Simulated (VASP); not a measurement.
Energy against volume of Cu3Au (L1_2). All values below come from TPSS meta-GGA, VASP's PBE PAW potentials (set 64) (plane waves; VASP 6.6.1). Run with 520 eV cut-off, 8×8×8 Γ-centred mesh, first-order Methfessel-Paxton smearing of 0.10 eV, potentials Cu Au.

| V (Å³/atom) | E (eV/atom) |
|---|---|
| 12.282 | -9.61539 |
| 12.674 | -9.63820 |
| 13.066 | -9.64676 |
| 13.458 | -9.64338 |

**Question.** Fit these four points and predict the energy of the run at 13.850 Å³/atom.

**Answer.** A cubic in V^(−2/3), the third-order Birch-Murnaghan form, passes through the four points with V0 = 13.14 Å³/atom and B0 = 158 GPa, and gives -9.6300 eV/atom there. The run gave -9.6300 eV/atom, +0.0 meV/atom from the fit; all five points give B0 = 158 GPa.

The compound is Cu3Au in the L1_2 structure. It was relaxed first.
